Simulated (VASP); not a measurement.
Level of theory: HSE06 screened hybrid, VASP's PBE PAW potentials (set 64) (plane waves; VASP).

VASP input:

**POSCAR**
```
KF
1
    0.0000000000     2.5893820000     2.5893820000
    2.5893820000     0.0000000000     2.5893820000
    2.5893820000     2.5893820000     0.0000000000
K F
1 1
Direct
  0.0000000000   0.0000000000   0.0000000000
  0.5000000000   0.5000000000   0.5000000000
```

INCAR:
```
! general
SYSTEM   = KF
PREC     = Accurate
ENCUT    = 400
LREAL    = .FALSE.
LASPH    = .TRUE.
ISYM     = 3

! electronic loop
EDIFF    = 1E-6
NELM     = 100
ALGO     = Normal

! smearing
ISMEAR   = 0
SIGMA    = 0.01

! functional
GGA      = PE
LHFCALC  = .TRUE.
AEXX     = 0.25
HFSCREEN = 0.2
PRECFOCK = Fast

! ions
ISIF     = 2

! output
LWAVE    = .FALSE.
LCHARG   = .FALSE.
```

File KPOINTS:
```
Automatic mesh
0
Gamma
9 9 9
0 0 0
```

POTCAR, in this order: K_sv F (PBE.64 set). Program: vasp_std.

What VASP printed:

OSZICAR:
```
       N       E                     dE             d eps       ncg     rms          rms(c)
DAV:   1    -0.133832363889E+03   -0.13383E+03   -0.75207E+03   840   0.108E+03
DAV:   2    -0.237595947513E+03   -0.10376E+03   -0.96946E+02  1088   0.307E+02
DAV:   3    -0.240988599816E+03   -0.33927E+01   -0.33832E+01  1076   0.523E+01
DAV:   4    -0.241068783798E+03   -0.80184E-01   -0.80165E-01  1200   0.768E+00
DAV:   5    -0.114536241545E+02    0.22962E+03   -0.21255E+00   876   0.215E+01    0.659E+00
DAV:   6    -0.988859851694E+01    0.15650E+01   -0.40342E+00   920   0.219E+01    0.309E+00
DAV:   7    -0.998700226698E+01   -0.98404E-01   -0.51726E-01   988   0.611E+00    0.299E+00
DAV:   8    -0.995988747265E+01    0.27115E-01   -0.54493E-02  1144   0.216E+00    0.156E+00
DAV:   9    -0.995526992078E+01    0.46176E-02   -0.18822E-02  1000   0.133E+00    0.780E-01
DAV:  10    -0.995507693191E+01    0.19299E-03   -0.14809E-03   976   0.476E-01    0.471E-01
DAV:  11    -0.995532126903E+01   -0.24434E-03   -0.84039E-04   984   0.294E-01    0.306E-01
DAV:  12    -0.995568358416E+01   -0.36232E-03   -0.35383E-04  1040   0.190E-01    0.188E-01
DAV:  13    -0.995590837246E+01   -0.22479E-03   -0.12132E-04  1012   0.120E-01    0.112E-01
DAV:  14    -0.995603132173E+01   -0.12295E-03   -0.47134E-05   932   0.765E-02    0.663E-02
DAV:  15    -0.995609491774E+01   -0.63596E-04   -0.20020E-05   928   0.476E-02    0.403E-02
DAV:  16    -0.995612676375E+01   -0.31846E-04   -0.88488E-06   948   0.303E-02    0.247E-02
DAV:  17    -0.995614232421E+01   -0.15560E-04   -0.37802E-06   928   0.196E-02    0.152E-02
DAV:  18    -0.995614977629E+01   -0.74521E-05   -0.16295E-06   888   0.129E-02    0.942E-03
DAV:  19    -0.995615329900E+01   -0.35227E-05   -0.72860E-07   660   0.879E-03    0.584E-03
DAV:  20    -0.995615495419E+01   -0.16552E-05   -0.37033E-07   668   0.650E-03    0.371E-03
DAV:  21    -0.995615573499E+01   -0.78080E-06   -0.16162E-07   660   0.423E-03
   1 F= -.99561557E+01 E0= -.99561557E+01  d E =-.529483E-90
```

### OUTCAR
```
------------------------ aborting loop because EDIFF is reached ----------------------------------------
  FORCE on cell =-STRESS in cart. coord.  units (eV):
  Direction    XX          YY          ZZ          XY          YZ          ZX
  --------------------------------------------------------------------------------------
  Total       -0.0162309     -0.0162309     -0.0162309      0.0000000      0.0000000      0.0000000
  in kB       -0.7489184     -0.7489184     -0.7489184      0.0000000      0.0000000      0.0000000
  external PRESSURE =      -0.7489184 kB  Pullay stress =       0.0000000 kB
  volume of cell :       34.72
      direct lattice vectors                 reciprocal lattice vectors
     0.000000000  2.589382000  2.589382000    -0.193096268  0.193096268  0.193096268
     2.589382000  0.000000000  2.589382000     0.193096268 -0.193096268  0.193096268
     2.589382000  2.589382000  0.000000000     0.193096268  0.193096268 -0.193096268
  FREE ENERGIE OF THE ION-ELECTRON SYSTEM (eV)
  ---------------------------------------------------
  free  energy   TOTEN  =        -9.9561557350 eV

  energy  without entropy=       -9.9561557350  energy(sigma->0) =       -9.95615573

  exchange ACFDT corr.  =         0.00000000  see jH, gK, PRB 81, 115126
```
(Selected blocks of OUTCAR.)

At this cut-off the stress carries a Pulay error, which pulls relaxed volumes low.

The rocksalt structure comes from a computed database's KF entry, with its cell scaled; how it stands against other phases isn't given here. The cell was not relaxed at this level, and it is clearly smaller than that of real rocksalt KF: the near-zero pressure comes from the Pulay error offsetting the compression and is no sign of equilibrium. The run is one of a series of settings (AEXX = 0.25, HFSCREEN = 0.2, ISYM = 3, LHFCALC = .TRUE., PRECFOCK = Fast, KPOINTS 9×9×9 Γ-centred mesh against the base run), some of them coarse on purpose.
